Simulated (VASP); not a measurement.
Calculation: PBE GGA, VASP's PBE PAW potentials (set 64) (plane waves; VASP).

A VASP calculation is set up with these files.

**POSCAR**
```
Al2Cu
4.7638270
 -0.6158544380   0.6158544380   0.4913723777
  0.6158544380  -0.6158544380   0.4913723777
  0.6158544380   0.6158544380  -0.4913723777
Al Cu
4 2
Cartesian
  0.1953613448   0.4204930932   0.4913723777
  0.4204930932   0.1953613448   0.0000000000
  0.1953613448   0.8112157829   0.0000000000
  0.4204930932  -0.1953613448   0.4913723777
  0.0000000000   0.0000000000   0.2456861889
 -0.0000000000   0.0000000000   0.7370585666
```

### KPOINTS
```
Automatic mesh
0
gamma
  7 7 7
```

**INCAR**
```
! general
SYSTEM   =  Al2Cu
PREC     =  Accurate
ENCUT    =  300
LREAL    =  .False.
LASPH    =  .True.

! electronic loop
EDIFF    =  1E-6
NELM     =  100
ALGO     =  Normal
LMAXMIX  =  4

! smearing
ISMEAR   =  0
SIGMA    =  0.2

! functional
GGA      =  PE

! ions
ISIF     =  2

! output
LWAVE    =  .False.
LCHARG   =  .False.
```

POTCAR, in this order: Al Cu (PBE.64 set). Program: vasp_std.

Output

### OSZICAR
```
       N       E                     dE             d eps       ncg     rms          rms(c)
DAV:   1     0.155071494806E+03    0.15507E+03   -0.98372E+03  1680   0.119E+03
DAV:   2    -0.194415537081E+02   -0.17451E+03   -0.16839E+03  1680   0.287E+02
DAV:   3    -0.279716976942E+02   -0.85301E+01   -0.80901E+01  2303   0.811E+01
DAV:   4    -0.281779563808E+02   -0.20626E+00   -0.20556E+00  2414   0.118E+01
DAV:   5    -0.281837470049E+02   -0.57906E-02   -0.57896E-02  2456   0.173E+00    0.222E+01
DAV:   6    -0.329739725338E+02   -0.47902E+01   -0.16898E+02  2123   0.329E+02    0.181E+01
DAV:   7    -0.234764559861E+02    0.94975E+01   -0.37815E+01  2131   0.130E+02    0.426E+00
DAV:   8    -0.230507111837E+02    0.42574E+00   -0.37680E+00  2612   0.391E+01    0.115E+00
DAV:   9    -0.230326936672E+02    0.18018E-01   -0.19617E-01  2697   0.414E+00    0.754E-01
DAV:  10    -0.230353019316E+02   -0.26083E-02   -0.53589E-03  2596   0.110E+00    0.696E-01
DAV:  11    -0.230258641998E+02    0.94377E-02   -0.44320E-02  2630   0.541E+00    0.101E-01
DAV:  12    -0.230260601993E+02   -0.19600E-03   -0.20419E-03  1946   0.328E-01    0.410E-02
DAV:  13    -0.230260639159E+02   -0.37167E-05   -0.36253E-05  2612   0.570E-02    0.223E-02
DAV:  14    -0.230260555788E+02    0.83371E-05   -0.24562E-05  2660   0.124E-01    0.625E-03
DAV:  15    -0.230260556157E+02   -0.36905E-07   -0.32172E-06  1495   0.345E-02
   1 F= -.23026056E+02 E0= -.23011320E+02  d E =-.294712E-01
```

File OUTCAR:
```
------------------------ aborting loop because EDIFF is reached ----------------------------------------
  FORCE on cell =-STRESS in cart. coord.  units (eV):
  Direction    XX          YY          ZZ          XY          YZ          ZX
  --------------------------------------------------------------------------------------
  Total        5.6522985      5.6522985      7.2940394      0.0000000      0.0000000      0.0000000
  in kB      112.3675330    112.3675330    145.0052954      0.0000000      0.0000000      0.0000000
  external PRESSURE =     123.2467871 kB  Pullay stress =       0.0000000 kB
  volume of cell :       80.59
      direct lattice vectors                 reciprocal lattice vectors
    -2.933824000  2.933824000  2.340813000     0.000000000  0.170426038  0.213601001
     2.933824000 -2.933824000  2.340813000     0.170426038  0.000000000  0.213601001
     2.933824000  2.933824000 -2.340813000     0.170426038  0.170426038  0.000000000
 POSITION                                       TOTAL-FORCE (eV/Angst)
 -----------------------------------------------------------------------------------
      0.93067      2.00316      2.34081        -0.099756      0.099756      0.000000
      2.00316      0.93067      0.00000         0.099756     -0.099756      0.000000
      0.93067      3.86449      0.00000        -0.099756     -0.099756     -0.000000
      2.00316     -0.93067      2.34081         0.099756      0.099756      0.000000
      0.00000      0.00000      1.17041        -0.000000      0.000000      0.000000
      0.00000      0.00000      3.51122         0.000000      0.000000      0.000000
 -----------------------------------------------------------------------------------
    total drift:                               -0.000000     -0.000000      0.000000
  FREE ENERGIE OF THE ION-ELECTRON SYSTEM (eV)
  ---------------------------------------------------
  free  energy   TOTEN  =       -23.0260556157 eV

  energy  without entropy=      -22.9965844496  energy(sigma->0) =      -23.01132003
```
(Selected blocks of OUTCAR.)

At this cut-off the stress carries a Pulay error, which pulls relaxed volumes low.

The structure comes from a computed database's Al2Cu entry; how it stands against other phases isn't given here. The cell was scaled to well below its equilibrium volume and not relaxed, so the large positive pressure comes from this compression, not from the Pulay error.
